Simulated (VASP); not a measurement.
Input:

```
CELL_PARAMETERS angstrom
      0.00000     1.89356     1.89356
      1.89356     0.00000     1.89356
      1.89356     1.89356     0.00000
ATOMIC_POSITIONS crystal
  Ru 0.00000 0.00000 0.00000
```

Calculation: r2SCAN meta-GGA, VASP's PBE PAW potentials (set 64) (plane waves; VASP). Settings: 400 eV cut-off, 18×18×18 Γ-centred mesh, tetrahedra with Blöchl corrections, potentials Ru_pv.

Question: Tabulate the total density of states (states/eV per cell) against energy (eV; zero at the valence-band maximum or, without a gap, the Fermi level).

Answer: 
```
E (eV) | DOS (states/eV)
    -9.98 |  0.00
    -9.62 |  0.00
    -9.26 |  0.00
    -8.90 |  0.00
    -8.66 |  0.00
    -8.30 |  0.00
    -7.94 |  0.03
    -7.58 | # 0.05
    -7.22 | # 0.07
    -6.86 | # 0.09
    -6.50 | #### 0.23
    -6.14 | ############ 0.76
    -5.90 | ################# 1.14
    -5.54 | ########################## 1.69
    -5.18 | ######################## 1.59
    -4.82 | ################### 1.25
    -4.46 | ############# 0.86
    -4.10 | ################## 1.16
    -3.74 | ################ 1.05
    -3.38 | ################ 1.06
    -3.14 | ################## 1.19
    -2.78 | ################### 1.25
    -2.42 | ############################## 1.97
    -2.06 | ####################### 1.48
    -1.70 | ################# 1.14
    -1.34 | ################ 1.02
    -0.98 | ################# 1.09
    -0.62 | ################### 1.26
    -0.38 | ################### 1.27
    -0.02 | ################ 1.03
     0.34 | ############## 0.93
     0.70 | ############## 0.93
     1.06 | ############### 1.02
     1.42 | ################### 1.27
     1.78 | ######################### 1.66
     2.14 | ############ 0.79
     2.38 | #### 0.27
     2.74 | ### 0.22
     3.10 | ### 0.23
     3.46 | ### 0.23
```
Within 2 eV below the Fermi level the largest weight inside VASP's projection spheres is Ru d.

The structure comes from a computed database's Ru entry (Fm-3m); how it stands against other phases isn't given here. It was relaxed first.
